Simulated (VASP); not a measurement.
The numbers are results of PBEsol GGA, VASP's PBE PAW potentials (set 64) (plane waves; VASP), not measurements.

VASP input:

File KPOINTS:
```
Automatic mesh
0
Gamma
8 8 8
0 0 0
```

### INCAR
```
SYSTEM  =  NbIr3
PREC  =  Accurate; ENCUT  =  480; LREAL  =  .False.
LASPH  =  .True.
EDIFF  =  1E-7; NELM  =  100; ALGO  =  Normal
LMAXMIX  =  6
ISMEAR  =  1; SIGMA  =  0.1
GGA  =  PS
ISIF  =  2
LWAVE  =  .False.; LCHARG  =  .False.
```

POSCAR:
```
NbIr3
1
    3.8822004460    -0.0000000000    -0.0000000000
    0.0000000000     3.8822004460    -0.0000000000
    0.0000000000    -0.0000000000     3.8822004460
Nb Ir
1 3
Direct
  0.0000000000   0.0000000000   0.0000000000
  0.5000000000   0.5000000000   0.0000000000
  0.0000000000   0.5000000000   0.5000000000
  0.5000000000   0.0000000000   0.5000000000
```

POTCAR, in this order: Nb_sv Ir (PBE.64 set). Program: vasp_std.

Unless said otherwise, spin-orbit coupling is left out, though it shifts the bands of the heavy elements here.

Estimate the energy per atom (σ→0), band gap (on the k-mesh).

* **energy per atom (σ→0)**: -10.739 eV/atom
* **band gap (on the k-mesh)**: none (metal, semimetal or under 0.01 eV)

### OSZICAR
```
...
DAV:   9    -0.429582952963E+02    0.12924E-01   -0.21385E-02  2320   0.131E+00    0.433E-01
DAV:  10    -0.429577623424E+02    0.53295E-03   -0.30431E-03  2816   0.452E-01    0.586E-02
DAV:  11    -0.429577825929E+02   -0.20250E-04   -0.77069E-05  2432   0.919E-02    0.323E-02
DAV:  12    -0.429577916622E+02   -0.90693E-05   -0.33187E-05  3152   0.397E-02    0.867E-03
DAV:  13    -0.429577909423E+02    0.71988E-06   -0.44953E-06  2792   0.186E-02    0.365E-03
DAV:  14    -0.429577903794E+02    0.56290E-06   -0.53696E-07  2072   0.777E-03    0.105E-03
DAV:  15    -0.429577903515E+02    0.27894E-07   -0.27686E-08  1464   0.196E-03
   1 F= -.42957790E+02 E0= -.42957444E+02  d E =-.104048E-02
```

The structure comes from a computed database's NbIr3 entry (Pm-3m); how it stands against other phases isn't given here. It was relaxed first.
